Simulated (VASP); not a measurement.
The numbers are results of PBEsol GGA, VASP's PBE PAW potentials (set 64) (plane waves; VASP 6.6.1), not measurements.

A VASP calculation is set up with these files.

**INCAR**
```
# general
SYSTEM   = AlN
PREC     = Accurate
ENCUT    = 520   # plane-wave cut-off (eV)
LREAL    = .FALSE.
LASPH    = .TRUE.   # aspherical one-centre terms

# electronic loop
EDIFF    = 1E-7
NELM     = 100
ALGO     = Normal   # blocked Davidson

# smearing
ISMEAR   = 0
SIGMA    = 0.01   # width (eV)

# functional
GGA      = PS

# ions
ISIF     = 2   # forces and stress, cell fixed

# output
LWAVE    = .FALSE.
LCHARG   = .FALSE.

# other
LCALCPOL = .TRUE.
DIPOL    = 0.123 0.137 0.151
```

File POSCAR:
```
AlN
1
    3.1117838002     0.0000000000     0.0000000000
   -1.5558919001     2.6948834108     0.0000000000
    0.0000000000     0.0000000000     4.9886762455
Al N
2 2
Direct
  0.6666670000   0.3333330000   0.4400000000
  0.3333330000   0.6666670000   0.9400000000
  0.6666670000   0.3333330000   0.9400000000
  0.3333330000   0.6666670000   0.4400000000
```

KPOINTS:
```
Regular mesh
0
Gamma
9 9 5
0 0 0
```

POTCAR, in this order: Al N (PBE.64 set). Program: vasp_std.

Output

OUTCAR:
```
 ion  position               nearest neighbor table
   1  0.667  0.333  0.440-   4 1.80   4 1.80   4 1.80   3 2.49   3 2.49   2 3.07   2 3.07   2 3.07
                             2 3.07   2 3.07   2 3.07
   2  0.333  0.667  0.940-   3 1.80   3 1.80   3 1.80   4 2.49   4 2.49   1 3.07   1 3.07   1 3.07
                             1 3.07   1 3.07   1 3.07
   3  0.667  0.333  0.940-   2 1.80   2 1.80   2 1.80   1 2.49   1 2.49
   4  0.333  0.667  0.440-   1 1.80   1 1.80   1 1.80   2 2.49   2 2.49
  LATTYP: Found a hexagonal cell.
 ALAT       =     3.1117838002
 C/A-ratio  =     1.6031564420
 Subroutine PRICEL returns:
 Original cell was already a primitive cell.
 Subroutine GETGRP returns: Found 24 space group operations
The static configuration has the point symmetry C_3v.
 The point group associated with its full space group is D_6h.
The dynamic configuration has the point symmetry C_3v.
 Subroutine INISYM returns: Found 24 space group operations
 Subroutine IBZKPT returns following result:
 Found     36 irreducible k-points:

 Following reciprocal coordinates:
            Coordinates               Weight
  0.000000  0.000000  0.000000      1.000000
  0.111111  0.000000  0.000000      6.000000
  0.222222  0.000000  0.000000      6.000000
  0.333333  0.000000  0.000000      6.000000
  0.444444  0.000000  0.000000      6.000000
  0.111111  0.111111  0.000000      6.000000
  0.222222  0.111111  0.000000     12.000000
  0.333333  0.111111  0.000000     12.000000
  0.444444  0.111111  0.000000      6.000000
  0.222222  0.222222  0.000000      6.000000
  0.333333  0.222222  0.000000     12.000000
  0.333333  0.333333  0.000000      2.000000
  0.000000  0.000000  0.200000      2.000000
  0.111111  0.000000  0.200000     12.000000
  0.222222  0.000000  0.200000     12.000000
  0.333333  0.000000  0.200000     12.000000
  0.444444  0.000000  0.200000     12.000000
  0.111111  0.111111  0.200000     12.000000
...
```

**OSZICAR**
```
       N       E                     dE             d eps       ncg     rms          rms(c)
DAV:   1     0.522322623180E+02    0.52232E+02   -0.76537E+03   864   0.120E+03
DAV:   2    -0.310328267753E+02   -0.83265E+02   -0.75787E+02  1252   0.221E+02
DAV:   3    -0.351522117633E+02   -0.41194E+01   -0.40987E+01  1128   0.552E+01
DAV:   4    -0.351880859999E+02   -0.35874E-01   -0.35861E-01   984   0.589E+00
DAV:   5    -0.351886570526E+02   -0.57105E-03   -0.57094E-03  1116   0.730E-01    0.124E+01
DAV:   6    -0.303251077261E+02    0.48635E+01   -0.17216E+01  1056   0.314E+01    0.449E+00
DAV:   7    -0.302966294560E+02    0.28478E-01   -0.71687E-01   928   0.626E+00    0.293E+00
DAV:   8    -0.302603129006E+02    0.36317E-01   -0.85482E-02  1012   0.297E+00    0.444E-01
DAV:   9    -0.302556303265E+02    0.46826E-02   -0.18440E-02  1100   0.100E+00    0.242E-01
DAV:  10    -0.302559285730E+02   -0.29825E-03   -0.12327E-03  1008   0.276E-01    0.131E-01
DAV:  11    -0.302558670494E+02    0.61524E-04   -0.15276E-04  1060   0.105E-01    0.230E-02
DAV:  12    -0.302558674808E+02   -0.43138E-06   -0.26267E-06  1016   0.170E-02    0.542E-03
DAV:  13    -0.302558670586E+02    0.42220E-06   -0.31511E-06  1060   0.134E-02    0.338E-03
DAV:  14    -0.302558670671E+02   -0.85437E-08   -0.10963E-07   624   0.325E-03
   1 F= -.30255867E+02 E0= -.30255867E+02  d E =-.120968E-71
```

### OUTCAR
```
------------------------ aborting loop because EDIFF is reached ----------------------------------------
  FORCE on cell =-STRESS in cart. coord.  units (eV):
  Direction    XX          YY          ZZ          XY          YZ          ZX
  --------------------------------------------------------------------------------------
  Total        5.0517549      5.0517534     -3.1834759      0.0000000     -0.0000000      0.0000000
  in kB      193.4720078    193.4719487   -121.9206949      0.0000000     -0.0000000      0.0000000
  external PRESSURE =      88.3410872 kB  Pullay stress =       0.0000000 kB
  volume of cell :       41.83
      direct lattice vectors                 reciprocal lattice vectors
     3.111783800  0.000000000  0.000000000     0.321359087  0.185536784  0.000000000
    -1.555891900  2.694883411  0.000000000     0.000000000  0.371073567  0.000000000
     0.000000000  0.000000000  4.988676245     0.000000000  0.000000000  0.200453978
 POSITION                                       TOTAL-FORCE (eV/Angst)
 -----------------------------------------------------------------------------------
      1.55589      0.89829      2.19502        -0.000000     -0.000000     -0.000000
     -0.00000      1.79659      4.68936        -0.000000     -0.000000     -0.000000
      1.55589      0.89829      4.68936         0.000000     -0.000000      0.000000
     -0.00000      1.79659      2.19502        -0.000000      0.000000     -0.000000
 -----------------------------------------------------------------------------------
    total drift:                               -0.000790      0.000456      0.000043
  FREE ENERGIE OF THE ION-ELECTRON SYSTEM (eV)
  ---------------------------------------------------
  free  energy   TOTEN  =       -30.2558670671 eV

  energy  without entropy=      -30.2558670671  energy(sigma->0) =      -30.25586707

            Ionic dipole moment: p[ion]=(    -2.71348    -5.90718     3.11293 ) |e| Angst

 Total electronic dipole moment: p[elc]=(    -0.00001    -0.00000     4.78913 ) |e| Angst
```
(Selected blocks of OUTCAR.)

The structure comes from a computed database's AlN entry (P6_3mc); how it stands against other phases isn't given here. It was relaxed first. The relaxed cell has space group P6_3/mmc.
